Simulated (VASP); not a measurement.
Energy against volume of HgS (zinc blende). These are LDA (Ceperley-Alder, Perdew-Zunger), VASP's LDA PAW potentials (set 64) (plane waves; VASP 6.6.1) values and carry that method's errors. Run with 520 eV cut-off, 11×11×11 Γ-centred mesh, first-order Methfessel-Paxton smearing of 0.10 eV, potentials Hg S.

| V (Å³/atom) | E (eV/atom) |
|---|---|
| 24.021 | -2.98391 |
| 24.764 | -2.98902 |
| 25.506 | -2.98478 |
| 26.249 | -2.97272 |

Task: Fit these four points and predict the energy of the run at 23.278 Å³/atom.

Result: A cubic in V^(−2/3), the third-order Birch-Murnaghan form, passes through the four points with V0 = 24.78 Å³/atom and B0 = 67 GPa, and gives -2.9676 eV/atom there. The run gave -2.9676 eV/atom, -0.1 meV/atom from the fit; all five points give B0 = 67 GPa.

The compound is HgS in the zinc blende structure, metacinnabar; cinnabar is the stable form. It was relaxed first.
